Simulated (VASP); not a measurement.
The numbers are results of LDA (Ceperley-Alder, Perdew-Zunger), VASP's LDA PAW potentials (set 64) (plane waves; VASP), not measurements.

VASP ran on this input.

INCAR:
```
ALGO  =  Normal
EDIFF  =  1E-6
ENCUT  =  400
ISIF  =  2
ISMEAR  =  -1
LASPH  =  .TRUE.
LCHARG  =  .FALSE.
LMAXMIX  =  4
LREAL  =  .FALSE.
LWAVE  =  .FALSE.
NELM  =  100
PREC  =  Accurate
SIGMA  =  0.1
SYSTEM  =  GaN
```

**KPOINTS**
```
Automatic mesh
0
Gamma
8 8 2
0.5 0.5 0.5
```

POSCAR:
```
GaN
10.4757260
  0.3054607385   0.0000000000   0.0000000000
 -0.1527303215   0.2645367013   0.0000000000
  0.0000000000   0.0000000000   1.0000000000
Ga N
4 4
Cartesian
 -0.0020244420  -0.0051661372  -0.0042000000
 -0.0002061856   0.0022273990   0.4978050000
  0.1459297605   0.0908934879   0.7483340000
  0.0018769354   0.1765234890   0.2518920000
 -0.0056436931  -0.0026337274   0.8134010000
  0.0082132276  -0.0042082498   0.3152430000
  0.1560680032   0.0952519946   0.5666210000
  0.0012472280   0.1761851466   0.0621640000
```

POTCAR, in this order: Ga_d N (LDA.64 set). Program: vasp_std.

The resulting files:

### OUTCAR
```
 ion  position               nearest neighbor table
   1  0.984  0.980  0.996-   5 1.91   8 1.92   8 1.98   8 2.02
   2  0.004  0.008  0.498-   6 1.92   7 1.94   7 1.98   7 2.04
   3  0.650  0.344  0.748-   7 1.91   5 1.92   5 1.99   5 2.01
   4  0.340  0.667  0.252-   6 1.89   8 1.99   6 2.00   6 2.01
   5  0.977  0.990  0.813-   1 1.91   3 1.92   3 1.99   3 2.01
   6  0.019  0.984  0.315-   4 1.89   2 1.92   4 2.00   4 2.01
   7  0.691  0.360  0.567-   3 1.91   2 1.94   2 1.98   2 2.04
   8  0.337  0.666  0.062-   1 1.92   1 1.98   4 1.99   1 2.02
  LATTYP: Found a hexagonal cell.
 ALAT       =     3.1999230000
 C/A-ratio  =     3.2737431494
 Subroutine PRICEL returns:
 Original cell was already a primitive cell.
 Subroutine GETGRP returns: Found  1 space group operations
The static configuration has the point symmetry C_1 .
The dynamic configuration has the point symmetry C_1 .
 Subroutine INISYM returns: Found  1 space group operations
 Subroutine IBZKPT returns following result:
 Found    192 irreducible k-points:

 Following reciprocal coordinates:
            Coordinates               Weight
  0.062500  0.062500  0.250000      2.000000
 -0.062500  0.125000  0.250000      2.000000
 -0.125000  0.062500  0.250000      2.000000
 -0.062500 -0.062500  0.250000      2.000000
  0.062500 -0.125000  0.250000      2.000000
  0.125000 -0.062500  0.250000      2.000000
  0.187500  0.062500  0.250000      2.000000
 -0.062500  0.250000  0.250000      2.000000
 -0.250000  0.187500  0.250000      2.000000
 -0.187500 -0.062500  0.250000      2.000000
  0.062500 -0.250000  0.250000      2.000000
  0.250000 -0.187500  0.250000      2.000000
 -0.187500  0.250000 -0.250000      2.000000
  0.062500  0.187500 -0.250000      2.000000
  0.250000 -0.062500 -0.250000      2.000000
  0.187500 -0.250000 -0.250000      2.000000
 -0.062500 -0.187500 -0.250000      2.000000
 -0.250000  0.062500 -0.250000      2.000000
  0.312500  0.062500  0.250000      2.000000
 -0.062500  0.375000  0.250000      2.000000
 -0.375000  0.312500  0.250000      2.000000
 -0.312500 -0.062500  0.250000      2.000000
  0.062500 -0.375000  0.250000      2.000000
  0.375000 -0.312500  0.250000      2.000000
 -0.312500  0.375000 -0.250000      2.000000
  0.062500  0.312500 -0.250000      2.000000
  0.375000 -0.062500 -0.250000      2.000000
  0.312500 -0.375000 -0.250000      2.000000
 -0.062500 -0.312500 -0.250000      2.000000
 -0.375000  0.062500 -0.250000      2.000000
  0.437500  0.062500  0.250000      2.000000
 -0.062500  0.500000  0.250000      2.000000
  0.500000  0.437500  0.250000      2.000000
 -0.437500 -0.062500  0.250000      2.000000
  0.062500  0.500000  0.250000      2.000000
  0.500000 -0.437500  0.250000      2.000000
 -0.437500  0.500000 -0.250000      2.000000
  0.062500  0.437500 -0.250000      2.000000
  0.500000 -0.062500 -0.250000      2.000000
  0.437500  0.500000 -0.250000      2.000000
   k-points           NKPTS =    192   k-points in BZ     NKDIM =    192   number of bands    NBANDS=     43
   number of dos      NEDOS =    301   number of ions     NIONS =      8
   total plane-waves  NPLWV =  40320
   dimension x,y,z NGX =    24 NGY =   24 NGZ =   70
   dimension x,y,z NGXF=    48 NGYF=   48 NGZF=  140
   ions per type =               4   4
   PREC   = accura    normal or accurate (medium, high low for compatibility)
   ISTART =      0    job   : 0-new  1-cont  2-samecut
   ICHARG =      2    charge: 1-file 2-atom 10-const
   ISPIN  =      1    spin polarized calculation?
   LNONCOLLINEAR =      F non collinear calculations
   LSORBIT =      F    spin-orbit coupling
...
```

**OSZICAR**
```
       N       E                     dE             d eps       ncg     rms          rms(c)
DAV:   1     0.676061827745E+03    0.67606E+03   -0.29426E+04 18296   0.265E+03
DAV:   2     0.630362578854E+02   -0.61303E+03   -0.59336E+03 18008   0.604E+02
DAV:   3    -0.544604856660E+02   -0.11750E+03   -0.11409E+03 18782   0.196E+02
DAV:   4    -0.632086022897E+02   -0.87481E+01   -0.86920E+01 21948   0.554E+01
DAV:   5    -0.634073802993E+02   -0.19878E+00   -0.19833E+00 20271   0.850E+00    0.148E+01
DAV:   6    -0.554710112182E+02    0.79364E+01   -0.31265E+01 31476   0.594E+01    0.447E+00
DAV:   7    -0.556297016366E+02   -0.15869E+00   -0.36492E+00 18306   0.104E+01    0.378E+00
DAV:   8    -0.555296884426E+02    0.10001E+00   -0.50122E-01 26045   0.815E+00    0.970E-01
DAV:   9    -0.555024407061E+02    0.27248E-01   -0.15671E-01 25647   0.465E+00    0.420E-01
DAV:  10    -0.555038039244E+02   -0.13632E-02   -0.13306E-02 18952   0.907E-01    0.340E-01
DAV:  11    -0.555038815935E+02   -0.77669E-04   -0.71608E-04 23668   0.548E-01    0.205E-01
DAV:  12    -0.555037369415E+02    0.14465E-03   -0.55324E-04 23549   0.503E-01    0.573E-02
DAV:  13    -0.555036823681E+02    0.54573E-04   -0.36501E-04 20276   0.161E-01    0.463E-02
DAV:  14    -0.555036736430E+02    0.87251E-05   -0.47708E-05 24136   0.814E-02    0.371E-02
DAV:  15    -0.555036698402E+02    0.38028E-05   -0.70214E-06 17989   0.548E-02    0.243E-02
DAV:  16    -0.555036680080E+02    0.18322E-05   -0.35321E-06 15372   0.501E-02    0.857E-03
DAV:  17    -0.555036679083E+02    0.99733E-07   -0.31186E-06 13982   0.343E-02
   1 F= -.55503668E+02 E0= -.55503667E+02  d E =-.183996E-05
```

### OUTCAR
```
------------------------ aborting loop because EDIFF is reached ----------------------------------------
  FORCE on cell =-STRESS in cart. coord.  units (eV):
  Direction    XX          YY          ZZ          XY          YZ          ZX
  --------------------------------------------------------------------------------------
  Total       -6.9943662     -6.5537852     -5.4185584     -0.2999203      0.0486094     -0.7711776
  in kB     -120.6327502   -113.0339907    -93.4545854     -5.1727653      0.8383727    -13.3006016
  external PRESSURE =    -109.0404421 kB  Pullay stress =       0.0000000 kB
  volume of cell :       92.90
      direct lattice vectors                 reciprocal lattice vectors
     3.199923000  0.000000000  0.000000000     0.312507520  0.180426284  0.000000000
    -1.599961000  2.771214000  0.000000000     0.000000000  0.360852680  0.000000000
     0.000000000  0.000000000 10.475726000     0.000000000  0.000000000  0.095458778
  FREE ENERGIE OF THE ION-ELECTRON SYSTEM (eV)
  ---------------------------------------------------
  free  energy   TOTEN  =       -55.5036679083 eV

  energy  without entropy=      -55.5036660683  energy(sigma->0) =      -55.50366699
```
(Selected blocks of OUTCAR.)

### OUTCAR
```
 val. band max:        4.9448871283   @ k =  -0.0625  -0.0000   0.2500

 cond. band min:       7.2684117524   @ k =  -0.0625   0.0625   0.2500


 Fermi energy:         6.1311878589

 k-point     1 :       0.0625    0.0625    0.2500
  band No.  band energies     occupation
      1     -10.7735      2.00000
      2     -10.4543      2.00000
      3     -10.1095      2.00000
      4      -9.9026      2.00000
      5      -8.8017      2.00000
      6      -8.7546      2.00000
      7      -8.6981      2.00000
      8      -8.6586      2.00000
      9      -8.6425      2.00000
     10      -8.5737      2.00000
     11      -8.5566      2.00000
     12      -8.5503      2.00000
     13      -8.5344      2.00000
     14      -8.4718      2.00000
     15      -8.4390      2.00000
     16      -8.4244      2.00000
     17      -8.3867      2.00000
     18      -8.3692      2.00000
     19      -8.3305      2.00000
     20      -8.3064      2.00000
     21      -8.1911      2.00000
     22      -8.1763      2.00000
     23      -7.8276      2.00000
     24      -7.0161      2.00000
     25      -1.8561      2.00000
     26      -0.1386      2.00000
     27       1.9549      2.00000
     28       3.1558      2.00000
     29       3.4392      2.00000
     30       3.5945      2.00000
     31       3.6428      2.00000
     32       4.0132      2.00000
     33       4.2055      2.00000
     34       4.4259      2.00000
     35       4.5975      2.00000
     36       4.8248      2.00000
     37       7.6907      0.00000
     38       8.8318      0.00000
     39       9.7281      0.00000
     40       9.9571      0.00000
     41      12.6572      0.00000
     42      13.0021      0.00000
     43      13.3042      0.00000

 k-point     2 :      -0.0625    0.1250    0.2500
  band No.  band energies     occupation
      1     -10.7699      2.00000
      2     -10.4572      2.00000
      3     -10.1073      2.00000
      4      -9.9033      2.00000
      5      -8.7915      2.00000
...
```

At this cut-off the stress carries a Pulay error, which pulls relaxed volumes low.

The structure was generated: GaN was put into an ordered model structure, which need not be its known phase. The cell was not relaxed at this level, atoms are displaced from their ideal sites.
